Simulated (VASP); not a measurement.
Method: PW91 GGA, VASP's PBE PAW potentials (set 64) (plane waves; VASP 6.6.1).

VASP input:

INCAR:
```
GGA = 91
PREC = Accurate
LASPH = .TRUE.   ! aspherical one-centre terms
EDIFFG = -0.01
NSW = 60   ! most ionic steps
EDIFF = 1E-6   ! SCF stop (eV)
SYSTEM = VN
NELM = 100
SIGMA = 0.1
LMAXMIX = 4   ! l cut-off of mixed one-centre charges
IBRION = 2
ENCUT = 520
ISMEAR = 1   ! Methfessel-Paxton
LCHARG = .FALSE.
LREAL = .FALSE.
LWAVE = .FALSE.
ISIF = 3
ALGO = Normal
```

KPOINTS:
```
Automatic mesh
0
Gamma
14 14 14
0 0 0
```

File POSCAR:
```
VN
1
    0.0000000000     2.0700000000     2.0700000000
    2.0700000000     0.0000000000     2.0700000000
    2.0700000000     2.0700000000     0.0000000000
V N
1 1
Direct
  0.0000000000   0.0000000000   0.0000000000
  0.5000000000   0.5000000000   0.5000000000
```

POTCAR, in this order: V_sv N (PBE.64 set). Program: vasp_std.

The run wrote:

OSZICAR:
```
       N       E                     dE             d eps       ncg     rms          rms(c)
DAV:   1     0.146569939038E+03    0.14657E+03   -0.10028E+04  2704   0.157E+03
DAV:   2    -0.169249878635E+02   -0.16349E+03   -0.15844E+03  2904   0.425E+02
DAV:   3    -0.246401342482E+02   -0.77151E+01   -0.76090E+01  2977   0.938E+01
DAV:   4    -0.247529803573E+02   -0.11285E+00   -0.11271E+00  3054   0.112E+01
DAV:   5    -0.247541499683E+02   -0.11696E-02   -0.11696E-02  3069   0.109E+00    0.291E+01
DAV:   6    -0.206015093985E+02    0.41526E+01   -0.33313E+01  3382   0.732E+01    0.102E+01
DAV:   7    -0.195073985485E+02    0.10941E+01   -0.91649E+00  3138   0.381E+01    0.950E+00
DAV:   8    -0.193579525528E+02    0.14945E+00   -0.79920E-01  2929   0.134E+01    0.130E+00
DAV:   9    -0.193461768788E+02    0.11776E-01   -0.39362E-02  2869   0.283E+00    0.378E-01
DAV:  10    -0.193447295998E+02    0.14473E-02   -0.46203E-03  3673   0.919E-01    0.327E-01
DAV:  11    -0.193444380803E+02    0.29152E-03   -0.28883E-03  2734   0.738E-01    0.180E-01
DAV:  12    -0.193443651980E+02    0.72882E-04   -0.18826E-04  2729   0.206E-01    0.686E-02
DAV:  13    -0.193443577674E+02    0.74306E-05   -0.68099E-05  2809   0.102E-01    0.118E-02
DAV:  14    -0.193443571536E+02    0.61379E-06   -0.32176E-06  2711   0.226E-02
   1 F= -.19344357E+02 E0= -.19344361E+02  d E =-.193444E+02
       N       E                     dE             d eps       ncg     rms          rms(c)
DAV:   1    -0.195854624946E+02   -0.24110E+00   -0.55447E+00  2709   0.371E+01    0.617E+00
DAV:   2    -0.194026176125E+02    0.18284E+00   -0.10763E+00  2714   0.166E+01    0.186E+00
DAV:   3    -0.193490888192E+02    0.53529E-01   -0.20030E-01  3103   0.549E+00    0.964E-01
DAV:   4    -0.193407663761E+02    0.83224E-02   -0.38479E-02  2929   0.285E+00    0.426E-01
DAV:   5    -0.193404676857E+02    0.29869E-03   -0.20514E-03  2724   0.661E-01    0.132E-01
DAV:   6    -0.193403480197E+02    0.11967E-03   -0.47840E-04  2869   0.237E-01    0.309E-02
DAV:   7    -0.193403470172E+02    0.10025E-05   -0.62952E-06  2836   0.351E-02    0.185E-02
DAV:   8    -0.193403447839E+02    0.22333E-05   -0.22697E-06  2247   0.131E-02    0.468E-03
DAV:   9    -0.193403447501E+02    0.33752E-07   -0.39796E-07  1352   0.986E-03
   2 F= -.19340345E+02 E0= -.19340386E+02  d E =0.401240E-02
       N       E                     dE             d eps       ncg     rms          rms(c)
DAV:   1    -0.194393536333E+02   -0.99009E-01   -0.20380E+00  2704   0.230E+01    0.372E+00
DAV:   2    -0.193829252048E+02    0.56428E-01   -0.49901E-01  2725   0.111E+01    0.137E+00
DAV:   3    -0.193498791799E+02    0.33046E-01   -0.93782E-02  3093   0.394E+00    0.538E-01
DAV:   4    -0.193476551491E+02    0.22240E-02   -0.13480E-02  2899   0.140E+00    0.210E-01
DAV:   5    -0.193475471095E+02    0.10804E-03   -0.85733E-04  2834   0.317E-01    0.961E-02
DAV:   6    -0.193474538938E+02    0.93216E-04   -0.40581E-04  2963   0.224E-01    0.345E-02
DAV:   7    -0.193474539790E+02   -0.85154E-07   -0.23639E-05  2739   0.676E-02    0.621E-03
DAV:   8    -0.193474542933E+02   -0.31440E-06   -0.10618E-06  1527   0.164E-02
   3 F= -.19347454E+02 E0= -.19347474E+02  d E =-.309714E-02
```

OUTCAR:
```
------------------------ aborting loop because EDIFF is reached ----------------------------------------
  FORCE on cell =-STRESS in cart. coord.  units (eV):
  Direction    XX          YY          ZZ          XY          YZ          ZX
  --------------------------------------------------------------------------------------
  Total        0.0081398      0.0081398      0.0081398      0.0000000      0.0000000      0.0000000
  in kB        0.7450671      0.7450671      0.7450671      0.0000000      0.0000000      0.0000000
  external PRESSURE =       0.7450671 kB  Pullay stress =       0.0000000 kB
  volume of cell :       17.50
      direct lattice vectors                 reciprocal lattice vectors
    -0.000000000  2.060784545  2.060784545    -0.242626043  0.242626043  0.242626043
     2.060784545 -0.000000000  2.060784545     0.242626043 -0.242626043  0.242626043
     2.060784545  2.060784545 -0.000000000     0.242626043  0.242626043 -0.242626043
  FREE ENERGIE OF THE ION-ELECTRON SYSTEM (eV)
  ---------------------------------------------------
  free  energy   TOTEN  =       -19.3474542933 eV

  energy  without entropy=      -19.3475130044  energy(sigma->0) =      -19.34747386

 reached required accuracy - stopping structural energy minimisation
```
(Selected blocks of OUTCAR.)

File CONTCAR:
```
VN
   1.00000000000000
    -0.0000000000000000    2.0607845452919307    2.0607845452919307
     2.0607845452919307   -0.0000000000000000    2.0607845452919307
     2.0607845452919307    2.0607845452919307   -0.0000000000000000
  V               N
     1     1
Direct
     0.0000000000000000    0.0000000000000000    0.0000000000000000
     0.5000000000000000    0.5000000000000000    0.5000000000000000
```

OUTCAR:
```
 val. band max:       11.8825152137   @ k =  -0.2857   0.3571   0.0714

 cond. band min:      11.9135653479   @ k =   0.2857   0.2143   0.0714


 Fermi energy:        11.8936335321

 k-point     1 :       0.0000    0.0000    0.0000
  band No.  band energies     occupation
      1     -53.3533      2.00000
      2     -27.1155      2.00000
      3     -27.1155      2.00000
      4     -27.1155      2.00000
      5      -6.0213      2.00000
      6       9.6669      2.00000
      7       9.6669      2.00000
      8       9.6669      2.00000
      9      10.3543      2.00000
     10      10.3543      2.00000
     11      10.3543      2.00000
     12      11.4173      2.00000
     13      11.4173      2.00000

 k-point     2 :       0.0714    0.0000    0.0000
  band No.  band energies     occupation
      1     -53.3496      2.00000
      2     -27.1407      2.00000
      3     -27.1177      2.00000
      4     -27.1177      2.00000
      5      -5.9171      2.00000
      6       8.9434      2.00000
      7       9.0870      2.00000
      8       9.0870      2.00000
      9      10.5157      2.00000
     10      10.5157      2.00000
     11      10.7922      2.00000
     12      11.9923     -0.04747
     13      11.9923     -0.04748

 k-point     3 :       0.1429    0.0000    0.0000
  band No.  band energies     occupation
      1     -53.3393      2.00000
      2     -27.2109      2.00000
      3     -27.1243      2.00000
      4     -27.1243      2.00000
      5      -5.6162      2.00000
      6       7.7539      2.00000
      7       8.2003      2.00000
      8       8.2003      2.00000
      9      10.7852      2.00000
     10      10.7852      2.00000
     11      11.2604      2.00000
     12      13.0590     -0.00000
     13      13.0590     -0.00000

 k-point     4 :       0.2143    0.0000    0.0000
  band No.  band energies     occupation
      1     -53.3245      2.00000
      2     -27.3111      2.00000
      3     -27.1337      2.00000
...
```

The compound is VN in the rock salt structure, which distorts at low temperature. This run relaxes it. Symmetry was kept, so distortions that lower it aren't found. The run is not spin-polarised, so no magnetic state was tried. VASP warned that the highest band is occupied, so more bands are needed.
